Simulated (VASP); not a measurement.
All values below come from LDA (Ceperley-Alder, Perdew-Zunger), VASP's LDA PAW potentials (set 64) (plane waves; VASP). For the first row: Numerical set-up: 520 eV cut-off, 10×10×6 Γ-centred mesh, Gaussian smearing of 0.050 eV, potentials Al N.

```tsv
system	energy (eV/atom)
AlN (wurtzite)	-8.2103
Al atom	-0.1632
N atom	-2.8870
```

Atoms are spin-polarised in a large box without symmetry, with the spin fixed by Hund's rule, and may not be in the lowest state of each functional; no zero-point energy is added.

### Question
What is the cohesive energy per atom of AlN?

### Answer
The references average (2×(-0.1632) + 2×(-2.8870))/4 = -1.5251 eV, so the cohesive energy is -1.5251 − (-8.2103) = 6.685 eV/atom. Measured: 5.850 eV/atom at 0 K (as given by CRC Handbook of Chemistry and Physics, Standard Thermodynamic Properties of Chemical Substances; atomisation enthalpy at 298 K (5.806) less the gas atoms' H298-H0 (0.068), plus the solid's thermal (0.021) and zero-point (0.090) energy from a Debye model with theta = 928 K fitted to S(298) = 20.2 J/(mol K); atoms in their measured spin-orbit ground levels; the uncertainty is an estimate of this correction alone).
